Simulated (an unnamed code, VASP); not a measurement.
**CdP2C in VASP and in the unnamed code**

```
Cd C P
1.0
     2.87805    0.00000    0.00000
    -1.43903    2.49246    0.00000
     0.00000    0.00000    8.92380
Cd C P
1 1 2
Direct
  0.33333 0.66667 0.08954
  0.66667 0.33333 0.51559
  0.33333 0.66667 0.42128
  0.66667 0.33333 0.72359
```

The cell was built by a generator and needn't be a form met in nature.

Alike in both runs: task single point; functional PBE; k mesh 9 × 9 × 2; occupations fermi-dirac, width 0.02 eV; no spin polarisation.

|  | VASP | unnamed code |
| --- | --- | --- |
| version | VASP 6.6.1 | unnamed code |
| potentials or method | VASP PAW PBE potentials, release 64 (Cd, C, P) | plane waves, PAW |
| plane-wave cutoff (eV) | 520 | 420 |
| valence electrons in the cell | 26 | 34 |

The unnamed code gave:

```
pressure (GPa)                                  : 1.8
largest component of the traceless stress (GPa) : 0.34
rms of the force components (eV/Å)              : 0.120
```

**Question.** Which values does VASP return?

**Answer.** Pressure (GPa): 1.7; largest component of the traceless stress (GPa): 0.15; rms of the force components (eV/Å): 0.098.

Atom by atom the forces differ by 0.027 eV/Å (rms over components). The two sets of potentials don't hold the same shells in valence.

How long it took:

|  | VASP | unnamed code |
| --- | --- | --- |
| wall time | not given | 2.4 s |
| run on | 1 core | 4 threads |
| processor | Intel Xeon 6975P-C (Granite Rapids) | Arm Neoverse N1 |
| launch command | `mpirun -np 1 vasp_std > vasp.out` | `dft run input.yaml --threads 4 --pin off --max-ram 3686MiB --backend cpu --events-out ev --progress --plain --runs-dir out` |

Each time is that of a single run on a host shared with other jobs, which can slow it. A time includes anything else that the run computed. The unnamed code was a development build.
